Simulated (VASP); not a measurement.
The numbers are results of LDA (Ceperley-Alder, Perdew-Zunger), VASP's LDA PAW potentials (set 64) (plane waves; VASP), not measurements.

VASP input:

INCAR:
```
SYSTEM = MgSe
PREC = Accurate
ENCUT = 500
EDIFF = 1E-6
NELM = 100
ALGO = Normal
LREAL = .FALSE.
LASPH = .TRUE.
ISMEAR = 0
SIGMA = 0.05
LMAXMIX = 4
LWAVE = .FALSE.
LCHARG = .FALSE.
IBRION = 2
ISIF = 3
NSW = 40
EDIFFG = -0.02
PSTRESS = 100
```

KPOINTS:
```
Regular mesh
0
Gamma
 9 9 9
0 0 0
```

File POSCAR:
```
MgSe
1.0
  0.0000000000   2.6365022217   2.6365022217
  2.6365022217   0.0000000000   2.6365022217
  2.6365022217   2.6365022217   0.0000000000
Mg Se
1 1
Cartesian
  0.0000000000   0.0000000000   0.0000000000
  2.6365022217   2.6365022217   2.6365022217
```

POTCAR, in this order: Mg Se (LDA.64 set). Program: vasp_std.

The resulting files:

File OSZICAR:
```
       N       E                     dE             d eps       ncg     rms          rms(c)
DAV:   1     0.216400533076E+02    0.21640E+02   -0.35291E+03   592   0.776E+02
DAV:   2    -0.797033222046E+01   -0.29610E+02   -0.28142E+02   704   0.992E+01
DAV:   3    -0.887759938844E+01   -0.90727E+00   -0.90727E+00   680   0.240E+01
DAV:   4    -0.888068163679E+01   -0.30822E-02   -0.30822E-02   880   0.156E+00
DAV:   5    -0.888068408894E+01   -0.24521E-05   -0.24521E-05   712   0.294E-02    0.329E+00
DAV:   6    -0.861893026483E+01    0.26175E+00   -0.52788E-01   608   0.346E+00    0.211E+00
DAV:   7    -0.856981253112E+01    0.49118E-01   -0.21144E-01   704   0.225E+00    0.990E-01
DAV:   8    -0.856687019354E+01    0.29423E-02   -0.67489E-03   624   0.550E-01    0.212E-01
DAV:   9    -0.856682314067E+01    0.47053E-04   -0.13970E-04   760   0.805E-02    0.117E-01
DAV:  10    -0.856681616200E+01    0.69787E-05   -0.60149E-05   696   0.399E-02    0.244E-02
DAV:  11    -0.856681583230E+01    0.32971E-06   -0.12332E-06   544   0.774E-03
   1 F= -.62790907E+01 E0= -.62790907E+01  d E =-.627909E+01
       N       E                     dE             d eps       ncg     rms          rms(c)
DAV:   1    -0.857003834979E+01   -0.32222E-02   -0.36637E+00   728   0.121E+01    0.254E+00
DAV:   2    -0.842430515604E+01    0.14573E+00   -0.30959E-01   584   0.302E+00    0.860E-01
DAV:   3    -0.839807331799E+01    0.26232E-01   -0.11537E-01   576   0.183E+00    0.566E-01
DAV:   4    -0.839727623164E+01    0.79709E-03   -0.10197E-03   632   0.262E-01    0.335E-01
DAV:   5    -0.839689950102E+01    0.37673E-03   -0.28905E-04   688   0.139E-01    0.351E-02
DAV:   6    -0.839689590001E+01    0.36010E-05   -0.25555E-06   656   0.156E-02    0.232E-02
DAV:   7    -0.839689526791E+01    0.63209E-06   -0.12437E-06   368   0.707E-03
   2 F= -.62939028E+01 E0= -.62939028E+01  d E =-.148120E-01
       N       E                     dE             d eps       ncg     rms          rms(c)
DAV:   1    -0.851305665077E+01   -0.11616E+00   -0.58715E-01   712   0.464E+00    0.942E-01
DAV:   2    -0.848899793868E+01    0.24059E-01   -0.53771E-02   568   0.126E+00    0.341E-01
DAV:   3    -0.848482752089E+01    0.41704E-02   -0.19178E-02   616   0.739E-01    0.180E-01
DAV:   4    -0.848470660335E+01    0.12092E-03   -0.14490E-04   608   0.100E-01    0.119E-01
DAV:   5    -0.848463750453E+01    0.69099E-04   -0.37846E-05   680   0.546E-02    0.157E-02
DAV:   6    -0.848463705865E+01    0.44587E-06   -0.33777E-07   448   0.486E-03
   3 F= -.63081521E+01 E0= -.63081521E+01  d E =-.290613E-01
```

**OUTCAR**
```
------------------------ aborting loop because EDIFF is reached ----------------------------------------
  FORCE on cell =-STRESS in cart. coord.  units (eV):
  Direction    XX          YY          ZZ          XY          YZ          ZX
  --------------------------------------------------------------------------------------
  Total        2.1696878      2.1696878      2.1696878     -0.0000000      0.0000000     -0.0000000
  in kB       99.6877001     99.6877001     99.6877001     -0.0000000      0.0000000     -0.0000000
  external PRESSURE =      -0.3122999 kB  Pullay stress =     100.0000000 kB
  volume of cell :       34.87
      direct lattice vectors                 reciprocal lattice vectors
     0.000000000  2.593057147  2.593057147    -0.192822592  0.192822592  0.192822592
     2.593057147 -0.000000000  2.593057147     0.192822592 -0.192822592  0.192822592
     2.593057147  2.593057147  0.000000000     0.192822592  0.192822592 -0.192822592
 POSITION                                       TOTAL-FORCE (eV/Angst)
 -----------------------------------------------------------------------------------
      0.00000      0.00000      0.00000         0.000000      0.000000      0.000000
      2.59306      2.59306      2.59306        -0.000000     -0.000000     -0.000000
 -----------------------------------------------------------------------------------
    total drift:                                0.000000      0.000000      0.000000
  FREE ENERGIE OF THE ION-ELECTRON SYSTEM (eV)
  ---------------------------------------------------
  free  energy   TOTEN  =        -8.4846370587 eV

  energy  without entropy=       -8.4846370587  energy(sigma->0) =       -8.48463706
  enthalpy is  TOTEN    =        -6.3081520641 eV   P V=        2.1764849945

 reached required accuracy - stopping structural energy minimisation
```
(Selected blocks of OUTCAR.)

CONTCAR:
```
MgSe
   1.00000000000000
     0.0000000000000000    2.5930571467639534    2.5930571467639534
     2.5930571467639534   -0.0000000000000000    2.5930571467639534
     2.5930571467639534    2.5930571467639534    0.0000000000000000
  Mg              Se
     1     1
Direct
     0.0000000000000000    0.0000000000000000    0.0000000000000000
     0.5000000000000000    0.5000000000000000    0.5000000000000000
```

Energy and stress use the plane-wave basis of the starting cell.

The compound is MgSe in the rock salt structure. This run relaxes it under an external pressure of 10 GPa. Symmetry was kept, so distortions that lower it aren't found.
